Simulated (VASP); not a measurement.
# MgSe (001), 8 units: relaxation and electronic structure, part 2 of 3

Aim: model MgSe (001), 8 units by a slab and find how far its highest filled level lies below the vacuum.

VASP 6.6.1; PBE; plane waves and PAW (Mg, Se).

So far. Step 2 (Relaxing the slab): The run ended after 20 ionic steps, 0.175 eV below its first step, once the forces on the free atoms met EDIFFG = -0.03.

### Step 3. Potential and states of the slab

A static run writes the electrostatic potential without exchange and correlation (LVHAR), which is flat in the vacuum and gives the level to count from. The dipole correction cancels the field that unlike faces would set up across the vacuum.

The input, INCAR:

```
SYSTEM = MgSe
PREC = Normal
ENCUT = 300
EDIFF = 1E-06
NELM = 120
ISMEAR = 0
SIGMA = 0.05
LREAL = Auto
ALGO = Fast
GGA = PE
NBANDS = 68
LORBIT = 11
LWAVE = .FALSE.
LCHARG = .TRUE.
LASPH = .TRUE.
IDIPOL = 3
LDIPOL = .TRUE.
DIPOL = 0.5 0.5 0.5
LVHAR = .TRUE.
LVACPOTAV = .TRUE.
LELF = .TRUE.
NEDOS = 1500
```

The input, POSCAR:

```
MgSe
1.0
    3.8608030300      0.0000000000      0.0000000000
    0.0000000000      3.8608030300      0.0000000000
    0.0000000000      0.0000000000     37.1100000000
Mg Se
8 8
Direct
    0.5000000000      0.5000000000      0.2438902034
    0.0000000000      0.0000000000      0.3110445575
    0.5000000000      0.5000000000      0.3893412049
    0.0000000000      0.0000000000      0.4621220841
    0.5000000000      0.5000000000      0.5378779159
    0.0000000000      0.0000000000      0.6106587951
    0.5000000000      0.5000000000      0.6889554425
    0.0000000000      0.0000000000      0.7561097966
    0.0000000000      0.0000000000      0.2365379408
    0.5000000000      0.5000000000      0.3148299862
    0.0000000000      0.0000000000      0.3877332573
    0.5000000000      0.5000000000      0.4630884519
    0.0000000000      0.0000000000      0.5369115481
    0.5000000000      0.5000000000      0.6122667427
    0.0000000000      0.0000000000      0.6851700138
    0.5000000000      0.5000000000      0.7634620592
```

The input, KPOINTS:

```
Automatic mesh
0
Gamma
8 8 1
0 0 0
```

PAW data sets: Mg and Se (PBE family, release 64).

Started as:

```
mpirun -np 4 vasp_std
```

Output:

```text
[banner, memory and clock lines left out]
running    4 mpi-ranks, on    1 nodes
 distrk:  each k-point on    4 cores,    1 groups
 distr:  one band on    1 cores,    4 groups

 POSCAR found type information on POSCAR MgSe
 POSCAR found :  2 types and      16 ions
 LDA part: xc-table for (Slater+PW92), standard interpolation
 POSCAR, INCAR and KPOINTS ok, starting setup
 FFT: planning ... GRIDC
 FFT: planning ... GRID_SOFT
 FFT: planning ... GRID
 WAVECAR not read
 entering main loop
       N       E                     dE             d eps       ncg     rms          rms(c)
DAV:   1     0.245394557016E+03    0.24539E+03   -0.15542E+04  2056   0.470E+02
DAV:   2    -0.295454298179E+02   -0.27494E+03   -0.25660E+03  2688   0.118E+02
DAV:   3    -0.612909108400E+02   -0.31745E+02   -0.31371E+02  2520   0.401E+01
DAV:   4    -0.620748803509E+02   -0.78397E+00   -0.78301E+00  2656   0.726E+00
DAV:   5    -0.620882513170E+02   -0.13371E-01   -0.13367E-01  2592   0.927E-01    0.854E+00
RMM:   6    -0.597417777119E+02    0.23465E+01   -0.24254E+00  2165   0.283E+00    0.538E+00
RMM:   7    -0.593727814159E+02    0.36900E+00   -0.21113E+00  2374   0.273E+00    0.236E+00
RMM:   8    -0.593498443579E+02    0.22937E-01   -0.14975E-01  2487   0.908E-01    0.465E-01
RMM:   9    -0.593472461549E+02    0.25982E-02   -0.13550E-02  2691   0.293E-01    0.176E-01
RMM:  10    -0.593473098365E+02   -0.63682E-04   -0.27786E-03  2597   0.141E-01    0.103E-01
RMM:  11    -0.593473631730E+02   -0.53336E-04   -0.60385E-04  2729   0.698E-02    0.686E-02
RMM:  12    -0.593475154536E+02   -0.15228E-03   -0.25586E-04  2627   0.365E-02    0.486E-02
RMM:  13    -0.593475964807E+02   -0.81027E-04   -0.51038E-05  2747   0.181E-02    0.272E-02
RMM:  14    -0.593478548905E+02   -0.25841E-03   -0.40618E-05  2728   0.128E-02    0.135E-02
RMM:  15    -0.593479485043E+02   -0.93614E-04   -0.12146E-05  2633   0.654E-03    0.742E-03
RMM:  16    -0.593480154928E+02   -0.66988E-04   -0.58505E-06  2543   0.419E-03    0.345E-03
RMM:  17    -0.593480250085E+02   -0.95157E-05   -0.99436E-07  2327   0.191E-03    0.372E-03
RMM:  18    -0.593480380467E+02   -0.13038E-04   -0.67501E-07  2360   0.130E-03    0.542E-04
RMM:  19    -0.593480434315E+02   -0.53849E-05   -0.15358E-07  1972   0.641E-04    0.924E-04
RMM:  20    -0.593480499174E+02   -0.64859E-05   -0.80395E-08  1890   0.557E-04    0.538E-04
RMM:  21    -0.593480518233E+02   -0.19059E-05   -0.17815E-08  1758   0.460E-04    0.158E-04
RMM:  22    -0.593480526142E+02   -0.79090E-06   -0.14431E-08  1705   0.450E-04
|                                                                             |
|           W    W    AA    RRRRR   N    N  II  N    N   GGGG   !!!           |
|           W    W   A  A   R    R  NN   N  II  NN   N  G    G  !!!           |
|           W    W  A    A  R    R  N N  N  II  N N  N  G       !!!           |
|           W WW W  AAAAAA  RRRRR   N  N N  II  N  N N  G  GGG   !            |
|           WW  WW  A    A  R   R   N   NN  II  N   NN  G    G                |
|           W    W  A    A  R    R  N    N  II  N    N   GGGG   !!!           |
|                                                                             |
|     Did not find any points to average over, which means that no vacuum     |
|     field-free region was found. Please increase the size of  your cell     |
|     in the dimension of the dipole correction to obtain accurate            |
|     workfunction values.                                                    |
|                                                                             |

   1 F= -.59348053E+02 E0= -.59348053E+02  d E =-.599252E-11
```

It took 23 s on 4 MPI ranks of Intel Xeon 6975P-C (Granite Rapids), shared host; peak memory 0.64 GiB; 88 s of CPU time.

OUTCAR, selected parts (step 3):

```text
 Found     15 irreducible k-points:

   k-points           NKPTS =     15   k-points in BZ     NKDIM =     15   number of bands    NBANDS=     68

   NELECT =      64.0000    total number of electrons

 dipolmoment           0.000000      0.000000      0.000000 electrons x Angstroem

 E-fermi :  -0.0920

 k-point     1 :       0.0000    0.0000    0.0000
  band No.  band energies     occupation
    ...
     28      -0.5068      2.00000
     29      -0.5068      2.00000
     30      -0.4774      2.00000
     31      -0.3145      2.00000
     32      -0.3145      2.00000
     33       1.6923      0.00000
     34       1.8962      0.00000
     35       2.1808      0.00000
     36       2.1974      0.00000
     37       2.8066      0.00000
    ...

 k-point     2 :       0.1250    0.0000    0.0000
  band No.  band energies     occupation
    ...
     28      -0.7123      2.00000
     29      -0.4913      2.00000
     30      -0.4820      2.00000
     31      -0.3708      2.00000
     32      -0.3154      2.00000
     33       2.1900      0.00000
     34       2.4422      0.00000
     35       2.6701      0.00000
     36       2.7759      0.00000
     37       3.1891      0.00000
    ...

  Total       -0.2481195     -0.2481195      0.1926941      0.0000000      0.0000000      0.0000000
  in kB       -0.7186628     -0.7186628      0.5581266      0.0000000      0.0000000      0.0000000
  external PRESSURE =      -0.2930663 kB  Pullay stress =       0.0000000 kB

 POSITION                                       TOTAL-FORCE (eV/Angst)
 -----------------------------------------------------------------------------------
      1.93040      1.93040      9.05077         0.000000      0.000000     -0.003511
      0.00000      0.00000     11.54286         0.000000      0.000000      0.008054
      1.93040      1.93040     14.44845         0.000000     -0.000000      0.000681
      0.00000      0.00000     17.14935         0.000000     -0.000000      0.002776
      1.93040      1.93040     19.96065         0.000000      0.000000     -0.002776
      0.00000      0.00000     22.66155         0.000000     -0.000000     -0.000681
      1.93040      1.93040     25.56714         0.000000      0.000000     -0.008054
      0.00000      0.00000     28.05923         0.000000      0.000000      0.003511
      0.00000      0.00000      8.77792        -0.000000     -0.000000     -0.015998
      1.93040      1.93040     11.68334         0.000000     -0.000000      0.006969
      0.00000      0.00000     14.38878         0.000000     -0.000000     -0.002398
      1.93040      1.93040     17.18521         0.000000     -0.000000     -0.007078
      0.00000      0.00000     19.92479         0.000000     -0.000000      0.007078
      1.93040      1.93040     22.72122         0.000000      0.000000      0.002398
      0.00000      0.00000     25.42666         0.000000      0.000000     -0.006969
      1.93040      1.93040     28.33208         0.000000      0.000000      0.015998
 -----------------------------------------------------------------------------------
    total drift:                                0.000000     -0.000000      0.000000

  FREE ENERGIE OF THE ION-ELECTRON SYSTEM (eV)
  ---------------------------------------------------
  free  energy   TOTEN  =       -59.3480526142 eV

  energy  without entropy=      -59.3480526142  energy(sigma->0) =      -59.34805261

 vacuum level on the upper side and lower side of the slab         4.947         4.947

 total charge
# of ion       s       p       d       tot
------------------------------------------
    1        0.145   0.113   0.029   0.287
    2        0.142   0.118   0.032   0.292
    3        0.141   0.119   0.033   0.293
    4        0.141   0.119   0.032   0.292
    5        0.141   0.119   0.032   0.292
    6        0.141   0.119   0.033   0.293
    7        0.142   0.118   0.032   0.292
    8        0.145   0.113   0.029   0.287
    9        1.438   2.449   0.009   3.896
   10        1.435   2.503   0.013   3.950
   11        1.435   2.489   0.011   3.935
   12        1.435   2.496   0.012   3.942
   13        1.435   2.496   0.012   3.942
   14        1.435   2.489   0.011   3.935
   15        1.435   2.503   0.013   3.950
   16        1.438   2.449   0.009   3.896
--------------------------------------------------
tot         12.622  20.812   0.340  33.774

[... 7 parts as in an earlier step ...]

[... 6 further parts left out ...]
```

Numbers from this step:

```
electronic cycles                                 : 22
Fermi energy                                      : -0.092 eV
vacuum levels                                     : 4.947, 4.947 eV
ionisation potentials of the upper and lower face : 5.261, 5.261 eV
electron affinities of the upper and lower face   : 3.446, 3.446 eV
gap on the k-mesh                                 : 1.815 eV
least direct gap on the k-mesh                    : 2.007 eV
```

The density of states has structure finer than the step of the table below, so its rows give means over 0.5 eV, whole bins alone (the curve runs from -12.0 to 9.71 eV). Peaks (eV: height): total -11.44: 29.0, -3.86: 20.9, 6.45: 21.5, 7.42: 22.3; Mg s -3.86: 0.983, 3.46: 1.46, 3.99: 1.74, 4.69: 1.51; Mg p 6.45: 1.30, 6.72: 1.42, 7.07: 1.54, 7.42: 1.60; Se s -11.44: 20.7; Se p -1.57: 7.16, -1.21: 8.50, -0.95: 9.88, -0.51: 9.62.

Means over bins of 0.088 eV. The density of states by energy, zero at the valence-band top; means over each step; values in states/eV/cell:

| energy (eV) | total | Mg s | Mg p | Se s | Se p | Se d |
| --- | --- | --- | --- | --- | --- | --- |
| -11.5 | 19.1 | 0.0428 | 0.0834 | 13.5 | 0.0147 | 0.00155 |
| -11.0 | 1.56 | 0.00164 | 0.00392 | 1.13 | 0.00146 | 2.3e-5 |
| -10.5 | 0 | 0 | 0 | 0 | 0 | 0 |
| -10.0 | 0 | 0 | 0 | 0 | 0 | 0 |
| -9.5 | 0 | 0 | 0 | 0 | 0 | 0 |
| -9.0 | 0 | 0 | 0 | 0 | 0 | 0 |
| -8.5 | 0 | 0 | 0 | 0 | 0 | 0 |
| -8.0 | 0 | 0 | 0 | 0 | 0 | 0 |
| -7.5 | 0 | 0 | 0 | 0 | 0 | 0 |
| -7.0 | 0 | 0 | 0 | 0 | 0 | 0 |
| -6.5 | 0 | 0 | 0 | 0 | 0 | 0 |
| -6.0 | 0 | 0 | 0 | 0 | 0 | 0 |
| -5.5 | 0 | 0 | 0 | 0 | 0 | 0 |
| -5.0 | 0.0509 | 0.00414 | 2.3e-5 | 9.4e-5 | 0.0146 | 0 |
| -4.5 | 3.21 | 0.242 | 0.0123 | 0.0194 | 0.946 | 0.00194 |
| -4.0 | 11.5 | 0.597 | 0.170 | 0.142 | 3.58 | 0.0127 |
| -3.5 | 10.8 | 0.496 | 0.180 | 0.245 | 3.47 | 0.0131 |
| -3.0 | 5.05 | 0.179 | 0.104 | 0.108 | 1.73 | 0.0106 |
| -2.5 | 8.09 | 0.221 | 0.185 | 0.124 | 2.97 | 0.0214 |
| -2.0 | 11.2 | 0.162 | 0.296 | 0.0820 | 4.53 | 0.0320 |
| -1.5 | 12.9 | 0.115 | 0.318 | 0.0567 | 5.72 | 0.0328 |
| -1.0 | 16.3 | 0.0732 | 0.291 | 0.0652 | 7.80 | 0.0335 |
| -0.5 | 13.1 | 0.0101 | 0.144 | 0.0206 | 6.93 | 0.0146 |
| 0.0 | 3.30 | 0.00174 | 0.0350 | 0.00301 | 1.86 | 0.00127 |
| 0.5 | 0 | 0 | 0 | 0 | 0 | 0 |
| 1.0 | 0 | 0 | 0 | 0 | 0 | 0 |
| 1.5 | 0.0256 | 0.00680 | 1.2e-4 | 5.4e-4 | 2.5e-4 | 0.00127 |
| 2.0 | 0.486 | 0.120 | 0.00569 | 0.0161 | 0.0114 | 0.0234 |
| 2.5 | 1.83 | 0.405 | 0.0379 | 0.0620 | 0.0734 | 0.0907 |
| 3.0 | 2.34 | 0.435 | 0.0625 | 0.110 | 0.172 | 0.108 |
| 3.5 | 4.96 | 0.781 | 0.192 | 0.213 | 0.329 | 0.229 |
| 4.0 | 9.38 | 1.08 | 0.386 | 0.403 | 0.748 | 0.440 |
| 4.5 | 9.90 | 0.887 | 0.423 | 0.511 | 0.784 | 0.529 |
| 5.0 | 9.77 | 0.622 | 0.409 | 0.354 | 0.697 | 0.555 |
| 5.5 | 8.36 | 0.261 | 0.367 | 0.190 | 0.581 | 0.556 |
| 6.0 | 11.7 | 0.372 | 0.717 | 0.238 | 0.874 | 0.750 |
| 6.5 | 16.0 | 0.363 | 1.06 | 0.225 | 1.19 | 1.13 |
| 7.0 | 12.0 | 0.129 | 0.971 | 0.149 | 0.858 | 0.917 |
| 7.5 | 15.6 | 0.187 | 1.13 | 0.151 | 1.19 | 1.19 |
| 8.0 | 14.5 | 0.190 | 0.882 | 0.215 | 1.48 | 1.05 |
| 8.5 | 12.0 | 0.248 | 0.633 | 0.103 | 1.42 | 0.859 |
| 9.0 | 8.94 | 0.270 | 0.448 | 0.0578 | 1.21 | 0.600 |

The planar average of the electrostatic potential oscillates, so the rows of the table below give means over windows of 2.78 Å about each position, cut where the curve ends. Its maxima inside the range that stand out by 2 % of the span (Å: eV): 10.3: 2.35, 13.0: 3.01, 15.8: 2.77, 18.6: 2.92, 21.3: 2.77, 24.1: 3.01, 26.8: 2.35. Its minima: 8.9: -9.75, 11.6: -9.93, 14.4: -9.80, 17.2: -9.87, 19.9: -9.87, 22.7: -9.80, 25.5: -9.93, 28.2: -9.75.

Zero at the Fermi level. Table of planar average of the electrostatic potential by height; means over each step:

| height (Å) | planar average of the electrostatic potential (eV) |
| --- | --- |
| 1.39 | 5.04 |
| 4.17 | 5.04 |
| 6.95 | 3.44 |
| 9.73 | -3.34 |
| 12.51 | -3.18 |
| 15.29 | -3.24 |
| 18.07 | -3.22 |
| 20.85 | -3.26 |
| 23.63 | -3.16 |
| 26.41 | -3.42 |
| 29.19 | -1.30 |
| 31.97 | 5.03 |
| 34.75 | 5.04 |

Density of states in the PAW spheres, an atom over height of the layer and energy from the Fermi level.

Values in states/eV, 22 rows by 14 columns, each cell a mean:
```
0.00 0.00 0.00 0.00 0.00 0.00 0.00 0.00 0.00 0.00 0.00 0.00 0.00 0.00
0.00 0.00 0.00 0.01 0.01 0.00 0.03 0.03 0.00 0.01 0.01 0.00 0.00 0.00
0.44 0.02 0.01 0.34 0.27 0.02 0.52 0.52 0.02 0.27 0.34 0.01 0.02 0.44
1.03 0.04 0.04 0.89 0.55 0.04 0.86 0.86 0.04 0.55 0.89 0.04 0.04 1.03
1.33 0.05 0.07 0.88 0.43 0.05 0.92 0.92 0.05 0.43 0.88 0.07 0.05 1.33
0.69 0.05 0.07 0.82 0.51 0.07 0.88 0.88 0.07 0.51 0.82 0.07 0.05 0.69
0.61 0.06 0.05 0.63 0.32 0.06 0.64 0.64 0.06 0.32 0.63 0.05 0.06 0.61
0.62 0.08 0.06 0.63 0.32 0.06 0.55 0.55 0.06 0.32 0.63 0.06 0.08 0.62
0.41 0.06 0.04 0.30 0.19 0.05 0.35 0.35 0.05 0.19 0.30 0.04 0.06 0.41
0.22 0.03 0.04 0.23 0.13 0.04 0.26 0.26 0.04 0.13 0.23 0.04 0.03 0.22
0.32 0.07 0.06 0.37 0.14 0.05 0.32 0.32 0.05 0.14 0.37 0.06 0.07 0.32
0.47 0.13 0.11 0.77 0.36 0.11 0.60 0.60 0.11 0.36 0.77 0.11 0.13 0.47
0.20 0.06 0.10 0.52 0.25 0.09 0.43 0.43 0.09 0.25 0.52 0.10 0.06 0.20
0.05 0.02 0.04 0.16 0.11 0.04 0.16 0.16 0.04 0.11 0.16 0.04 0.02 0.05
0.00 0.00 0.00 0.01 0.01 0.01 0.02 0.02 0.01 0.01 0.01 0.00 0.00 0.00
0.00 0.00 0.00 0.00 0.00 0.00 0.00 0.00 0.00 0.00 0.00 0.00 0.00 0.00
0.00 0.00 0.00 0.00 0.00 0.00 0.00 0.00 0.00 0.00 0.00 0.00 0.00 0.00
0.00 0.00 0.00 0.00 0.00 0.00 0.00 0.00 0.00 0.00 0.00 0.00 0.00 0.00
0.00 0.00 0.00 0.00 0.00 0.00 0.00 0.00 0.00 0.00 0.00 0.00 0.00 0.00
0.00 0.00 0.00 0.00 0.00 0.00 0.00 0.00 0.00 0.00 0.00 0.00 0.00 0.00
0.00 0.00 0.00 0.00 0.00 0.00 0.00 0.00 0.00 0.00 0.00 0.00 0.00 0.00
0.00 0.00 0.00 0.00 0.00 0.00 0.00 0.00 0.00 0.00 0.00 0.00 0.00 0.00
```
Columns: height of the layer (Å) from 8.8 to 28.3 (not evenly spaced); rows upwards: energy from the Fermi level (eV) from -7.9 to 0.5.

Valence density in the ca plane at fractional y = 0.000, with atoms of Mg and Se within 0.2 Å of it. It is the smooth field of the valence electrons, not physical close to the nuclei.

Values in e/Å³, 6 rows by 16 columns, each cell a mean:
```
0.00 0.00 0.00 0.00 0.00 0.00 0.09 0.62 0.63 0.24 0.04 0.05 0.32 0.62 0.59 0.11
0.00 0.00 0.00 0.00 0.00 0.00 0.04 0.31 0.39 0.11 0.06 0.06 0.12 0.43 0.26 0.07
0.00 0.00 0.00 0.00 0.00 0.00 0.01 0.08 0.10 0.05 0.07 0.06 0.05 0.10 0.07 0.05
0.00 0.00 0.00 0.00 0.00 0.00 0.02 0.11 0.14 0.06 0.07 0.06 0.06 0.15 0.10 0.05
0.00 0.00 0.00 0.00 0.00 0.00 0.05 0.44 0.54 0.14 0.06 0.06 0.17 0.59 0.37 0.08
0.00 0.00 0.00 0.00 0.00 0.00 0.10 0.60 0.52 0.27 0.04 0.05 0.36 0.45 0.62 0.12
```
Columns run along c (16.0 Å, from fractional 0.02 to 0.46 of the cell), rows up along a (3.9 Å). Atoms in or near the plane, at fractional coordinates: Mg at (0.31, 0.00), Se at (0.24, 0.00), Se at (0.39, 0.00).

Electrostatic potential energy in the ca plane at fractional y = 0.000, with atoms of Mg and Se within 0.2 Å of it. With pseudopotentials it is smooth inside the atoms' cores, unlike the true potential.

Ten even steps from '0' (-44 eV) to '9' (5 eV), each cell a mean:
```
99999999999999999997101048875345788401017885
99999999999999999999621379986557899731268987
99999999999999999999988899998888999988899998
99999999999999999999999999999999999999999999
99999999999999999999999999999999999999999999
99999999999999999999999999999999999999999999
99999999999999999999999999999889999999999999
99999999999999999999865789987778899875589998
99999999999999999998300168975446898610038986
99999999999999999997124038874335788304217875
```
Columns run along c (16.0 Å, from fractional 0.02 to 0.46 of the cell; values clipped at the 3rd and 97th percentile), rows up along a (3.9 Å). Atoms in or near the plane, at fractional coordinates: Mg at (0.31, 0.00), Se at (0.24, 0.00), Se at (0.39, 0.00).

ELF in the ca plane at fractional y = 0.000, with atoms of Mg and Se within 0.2 Å of it. It is the smooth field of the valence electrons, not physical close to the nuclei.

Ten even steps from '0' (0.00) to '9' (0.87), each cell a mean:
```
00000000000000123589987899861000268997799862
00000000000004012479999998631000136999998731
00000000000000001247899875211111113689986311
00000000000000000012455432001111000245542100
00000000000000000000111110000111000011110000
00000000000000000011233321000111000123321000
00000000000000000135778764111111002578874210
00000000000000002468999987521000125899998521
00000000000000113579998899851000258998899852
00000000000000233689975799971000379995589973
```
Columns run along c (16.0 Å, from fractional 0.02 to 0.46 of the cell), rows up along a (3.9 Å). Atoms in or near the plane, at fractional coordinates: Mg at (0.31, 0.00), Se at (0.24, 0.00), Se at (0.39, 0.00).

The map of layer states is cut here 0.5 eV above the Fermi level, so it leaves out the states above that.

The vacuum level lies 5.26 eV above the highest filled level at the upper face; both faces agree, as the slab has next to no dipole.

The program found no field-free point at its default tolerance, but its printed level agrees with the flat part of the planar average.

(Part 2 of 3 ends here.)

[Lines on the potential files, build, host, timing and source positions are cut from VASP's logs without a mark.]

[Logs are printed without paths, hosts, clocks, repeated set-up lines and the standing remarks that a program may print on its own settings, such as how far it seeks lower states.]

[Hosts, paths, dates, database ids (printed as entryN), source tags and the programs' standing remarks are cut or masked in the printed files.]

[Runs that stopped without an error message from VASP are left out.]

[In band tables of VASP the shares of atoms and orbitals are scaled to a sum of 1 inside the atoms' spheres.]
